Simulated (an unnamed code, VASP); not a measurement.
**CsBaSi: VASP beside the unnamed code**

One calculation is typed for both programs; each brings its own data sets. How far apart do they land? The cell is generated by rule, not measured, and may not be a known phase. The cell is taken from a series of runs on this material, whose earlier steps may have relaxed, scaled, displaced or heated it; both programs get it as it stands.

Calculated with the unnamed code; plane waves, with VASP 6.6.1 beside it; PBEsol.

The structure was built from a prototype and need not be the compound's stable phase.

### 1. Starting point

The structure is hexagonal, space group P-6m2 (No. 187). The conventional cell has a = 5.717 Å, b = 5.717 Å, c = 7.707 Å, α = 90.00°, β = 90.00°, γ = 120.00°. Ba has 6 Si at 3.51 Å and 2 Ba at 3.85 Å and 6 Cs at 3.87 Å nearest. Ba has 6 Cs at 3.78 Å and 2 Ba at 3.85 Å and 6 Si at 4.24 Å nearest. Cs has 3 Si at 3.40 Å and 1 Cs at 3.67 Å and 6 Ba at 3.78 to 3.87 Å nearest. Nearest to Si lie 1 Si at 2.38 Å and 3 Cs at 3.40 Å and 6 Ba at 3.51 to 4.24 Å. Farther neighbours are not listed.

Structure file:

```cif
data_structure
_symmetry_space_group_name_H-M 'P 1'
_symmetry_Int_Tables_number 1
_cell_length_a 5.7166
_cell_length_b 5.7166
_cell_length_c 7.7072
_cell_angle_alpha 90.000
_cell_angle_beta 90.000
_cell_angle_gamma 120.000
_cell_volume 218.13
loop_
_atom_site_label
_atom_site_type_symbol
_atom_site_fract_x
_atom_site_fract_y
_atom_site_fract_z
_atom_site_occupancy
Ba1 Ba 0.33333 0.66667 0.00000 1
Ba2 Ba 0.33333 0.66667 0.50000 1
Cs3 Cs 0.00000 0.00000 0.26184 1
Cs4 Cs 0.00000 0.00000 0.73816 1
Si5 Si 0.66667 0.33333 0.15460 1
Si6 Si 0.66667 0.33333 0.84540 1
```

### 2. The unnamed code: zone-centre phonons, PBEsol

The unnamed code runs on its default PAW (the set named soft_2) files.

Second derivatives magnify differences that forces hide, and they need a tight electronic threshold.

input.yaml reads:

```yaml
crystal:
  lattice:
    - [5.7166352328, 0.0, 0.0]
    - [-2.8583176164, 4.9507513357, 0.0]
    - [0.0, 0.0, 7.7072063382]
  atoms:
    - { symbol: Ba, position: [0.3333333333, 0.6666666667, 0.0] }
    - { symbol: Ba, position: [0.3333333333, 0.6666666667, 0.5] }
    - { symbol: Cs, position: [0.0, 0.0, 0.2618400214] }
    - { symbol: Cs, position: [0.0, 0.0, 0.7381599786] }
    - { symbol: Si, position: [0.6666666667, 0.3333333333, 0.1546006715] }
    - { symbol: Si, position: [0.6666666667, 0.3333333333, 0.8453993285] }
kpoints:
  mp_grid: { grid: [6, 6, 4] }
hamiltonian:
  xc: pbesol
scf:
  occupations: { method: methfessel_paxton, width: 0.15 }
output:
  eigenvalues: true
phonons:
  method: dfpt
```

Started as:

```console
> dft run input.yaml --threads 8 --pin off --max-ram 14336MiB --backend cpu --events-out ev --progress --plain --runs-dir out
```

Numbers of over 12 decimals in the logs are rounded to 6 here.

The log of the run:

```text
Engine: dft, aarch64-unknown-linux-gnu
Pseudopotentials: kind: paw
Pseudopotential: Ba, paw, valence charge 10, recommended cutoff 420 eV (normal), Ba.paw
Pseudopotential: Cs, paw, valence charge 9, recommended cutoff 420 eV (normal), Cs.paw
Pseudopotential: Si, paw, valence charge 4, recommended cutoff 420 eV (normal), Si.paw
Functional definition: PBEsol
  exchange = pbesol_x
  correlation = pbesol_c
Crystal: 6 atoms, lattice volume = 218.127 Å³
Basis set: ecut = 420 eV, 4261 PW (Γ), exchange–correlation on 80×80×108 points (8 copies of the dense FFT grid, shifted against one another)
Bands: 29, of which v1, the nominal top of the filled ones, is band 23 counted from 1 (22 counted from 0)
Symmetry: 12 space group operations
k-points: 47 of 144 (irreducible under 2 space group operations, time reversal used)
Non-local potential: Ba, projectors of the file, l = 0: 3, l = 1: 2, l = 2: 2, l = 3: 2
Non-local potential: Cs, projectors of the file, l = 0: 3, l = 1: 2, l = 2: 2, l = 3: 2
Non-local potential: Si, projectors of the file, l = 0: 2, l = 1: 2, l = 2: 2
PAW form: soft (Blöchl's): semilocal exchange-correlation on the pseudo side does not see the compensation charge
PAW frozen core: Ba, regenerated for the run's functional, and the local potential with it (the file was generated under x = pbe(κ = 0.804, μ = 0.219515), c = pbe(β = 0.066725))
PAW frozen core: Cs, regenerated for the run's functional, and the local potential with it (the file was generated under x = pbe(κ = 0.804, μ = 0.219515), c = pbe(β = 0.066725))
PAW frozen core: Si, regenerated for the run's functional, and the local potential with it (the file was generated under x = pbe(κ = 0.804, μ = 0.219515), c = pbe(β = 0.066725))
PAW one-centre angular grid: Ba, 194 points (default); XC on 64 Gauss nodes
PAW one-centre angular grid: Cs, 194 points (default); XC on 64 Gauss nodes
PAW one-centre angular grid: Si, 110 points (default); XC on 64 Gauss nodes
Initial density: superposition of atomic densities (neutral atoms: chi_scale 0, normalization atom), corrected by the library's trained network
Initial wavefunctions: pseudopotential atomic-orbital guess
Functional: x = pbesol(κ = 0.804, μ = 0.123457), c = pbesol(β = 0.046)
SCF iter   1: F=—  HF=-24138.734192 eV  |F-HF|=—  |Δ(HF+E_count)|=         —  Δρ=4.88e-3  dr2=2.02e-1  ethr=1.77e-3  ⟨swp⟩=10.6  Hψ=8398  notcnv=0
preconditioner: auto → Kerker (q_TF=auto, 2.105 Å⁻¹)  [metal: Δε(μ)=0.003 eV  Ē_g=9.699 eV  σ=0.150 eV  W_gap=0.02  n_scr=34 (ndim 8)  ℏωp=15.5 eV  f_vac=0.000  D(μ)=6.96/eV (n_scr^D=52)]
SCF iter   2: F=—  HF=-24138.703694 eV  |F-HF|=—  |Δ(HF+E_count)|=   3.05e-2  S|Δr|=    0.00e0  Δρ=2.50e-3  dr2=5.56e-2  ethr=4.38e-4  ⟨swp⟩=1.0  Hψ=1739  notcnv=0
SCF iter   3: F=—  HF=-24138.694669 eV  |F-HF|=—  |Δ(HF+E_count)|=   9.02e-3  S|Δr|=    0.00e0  Δρ=7.00e-4  dr2=5.28e-3  ethr=1.21e-4  ⟨swp⟩=2.0  Hψ=1657  notcnv=0  defer=1
SCF iter   4: F=—  HF=-24138.694071 eV  |F-HF|=—  |Δ(HF+E_count)|=   5.99e-4  S|Δr|=    0.00e0  Δρ=2.30e-4  dr2=3.84e-4  ethr=1.15e-5  ⟨swp⟩=2.1  Hψ=1821  notcnv=0  defer=1
SCF iter   5: F=—  HF=-24138.694018 eV  |F-HF|=—  |Δ(HF+E_count)|=   5.33e-5  S|Δr|=    0.00e0  Δρ=7.73e-5  dr2=3.43e-5  ethr=8.34e-7  ⟨swp⟩=2.1  Hψ=2220  notcnv=0  defer=1
SCF iter   6: F=—  HF=-24138.694019 eV  |F-HF|=—  |Δ(HF+E_count)|=   1.73e-6  S|Δr|=    0.00e0  Δρ=2.06e-5  dr2=2.16e-6  ethr=7.46e-8  ⟨swp⟩=2.1  Hψ=1700  notcnv=0  defer=1
SCF iter   7: F=—  HF=-24138.694090 eV  |F-HF|=—  |Δ(HF+E_count)|=   7.06e-5  S|Δr|=    0.00e0  Δρ=5.96e-6  dr2=1.73e-7  ethr=4.69e-9  ⟨swp⟩=2.5  Hψ=2274  notcnv=0
SCF iter   8: F=—  HF=-24138.694090 eV  |F-HF|=—  |Δ(HF+E_count)|=   9.49e-9  S|Δr|=    0.00e0  Δρ=1.57e-6  dr2=1.24e-8  ethr=3.75e-10  ⟨swp⟩=2.0  Hψ=2137  notcnv=0
SCF iter   9: F=—  HF=-24138.694090 eV  |F-HF|=—  |Δ(HF+E_count)|=   1.24e-9  S|Δr|=    0.00e0  Δρ=3.56e-7  dr2=4.67e-10  ethr=2.69e-11  ⟨swp⟩=2.0  Hψ=2151  notcnv=0
SCF iter  10: F=—  HF=-24138.694090 eV  |F-HF|=—  |Δ(HF+E_count)|=  1.09e-10  S|Δr|=    0.00e0  Δρ=8.30e-8  dr2=3.69e-11  ethr=1.02e-12  ⟨swp⟩=2.1  Hψ=2314  notcnv=0
SCF iter  11: F=-24138.694090 eV  HF=-24138.694090 eV  |F-HF|=1.46e-11  |Δ(HF+E_count)|=  3.64e-12  S|Δr|=    0.00e0  Δρ=2.45e-8  dr2=3.39e-12  ethr=1.00e-12  ⟨swp⟩=8.7  Hψ=7198  notcnv=0
SCF 1 converged in 11 iterations: F = -24138.694090 eV  dr2 = 3.39e-12
  greatest PAW one-centre occupation: 0.955 electrons in one spin orbital (limit 2), on the Ba atom at site 0 (counted from 0), in its partial waves of l = 0
DFPT response loops at Γ: preconditioner auto → Kerker (q_TF=auto, 2.105 Å⁻¹) (partly filled bands, converged f_vac=0.000); β = 1.00, the filter's whole step (`scf.mixing.beta` (0.50) is not read by the response loops under this deck's `scf.mixing.preconditioner`; to damp them name `kerker` or `kerker_dos`, under which they read `scf.mixing.beta`, and type it under 1.00, their step now; both keys bind the ground state too); Broyden in place of MSR1
SCF converged after 11 iterations
Stability not checked: this state was not tested for a lower state beside it, because cold or Methfessel-Paxton smearing, or corrected tetrahedra, fill the levels in a way that the test cannot read (fill_not_monotonic; see scf.lower_state_search)
Free energy (F): -24138.694090 eV
Harris-Foulkes:  -24138.694090 eV  (|F-HF|=1.46e-11)
Internal energy: -24138.676966 eV  (E = F + TS)
E sigma→0 (E₀):  -24138.689809 eV
Entropy (-TS):   -0.017124 eV (-2.854 meV/atom)
Fermi energy:    8.053758 eV
--- Per-component energies (eV) ---
  E_band       = -164.806534
  E_kinetic    = 702.851313
  E_local      = -1073.213462  (includes V_loc(G=0)·N_el)
  E_nonlocal   = 231.783788
  E_hartree    = 356.647271
  E_xc         = -788.684935
  E_vxc        = -617.919991  (∫ρ·V_xc dr)
  E_paw        = -21245.267719  (= ΣΔE_a)
  E_vpaw       = -121.602728  (= ΣTr[D̂ρ^β])
  E_aug_tail   = 0.000007  (compensation charges beyond the density's cutoff)
  E_ewald      = -2323.447538
  E_core_change = 0.654308  (= ΣΔE_core)
  E_smearing   = -0.017124  (= −TS)
  E_closure    = -0.000000  (closes the sum)
  Σ components = -24138.694090   (vs F -24138.694090, Δ=0.00e0)
--- Band table (eV; the first three rows and the last of 47) ---
  k-point 0: bands = [... 19 lower, 6.1580, 6.1580, 7.0553, 7.0553, 7.7580, 8.2218, 8.2218, 8.5778, ... 2 higher]
  k-point 1: bands = [... 19 lower, 6.1049, 6.1049, 7.2102, 7.2102, 8.1164, 8.4008, 8.4008, 8.8615, ... 2 higher]
  k-point 2: bands = [... 19 lower, 6.0653, 6.5004, 7.3466, 7.3466, 8.2314, 8.8744, 8.8744, 9.1688, ... 2 higher]
  k-point 46: bands = [... 19 lower, 6.4084, 6.7307, 7.3515, 8.0961, 8.4385, 8.6680, 9.0622, 9.5023, ... 2 higher]
--- Phonons (Γ-DFPT): 8 representative perturbations + reference, on 47 of 144 k-points (Σ response iterations 25) ---
  k mesh reduced under 2 symmetry operations, with k and −k counted as one. Each operation leaves every solved perturbation unchanged. A smaller set is not used because it would not reduce the number of displacements times k-points to solve
  ASR residual: 2.958e-5 → 0.000e0 eV/Å²; symmetrization residual: 6.147e-6 eV/Å²
  ASR residual per site (eV/Å²): 1.55e-5 1.32e-5 2.96e-5 2.96e-5 7.84e-6 7.84e-6
  Γ frequencies (cm⁻¹): -53.20 0.00 0.00 0.00 33.19 33.19 37.19 40.43 40.43 54.21 87.11 87.11 92.94 159.65 159.65 161.35 161.35 325.84
  non-analytic LO–TO correction: not included (Born effective charges unavailable; polar crystals: no LO–TO splitting at Γ)
```

Run time: 45 s. Hardware: 8 threads of Arm Neoverse V2, shared host; peak memory 1.8 GiB.

(Part 1 of 3 ends here.)

[Lines on the potential files, build, host, timing and source positions are cut from VASP's logs without a mark.]

[Logs are printed without paths, hosts, clocks, repeated set-up lines and the standing remarks that a program may print on its own settings, such as how far it seeks lower states.]

[Hosts, paths, dates, database ids (printed as entryN), source tags and the programs' standing remarks are cut or masked in the printed files.]

[VASP runs that did not converge can be left out without a line of their own.]
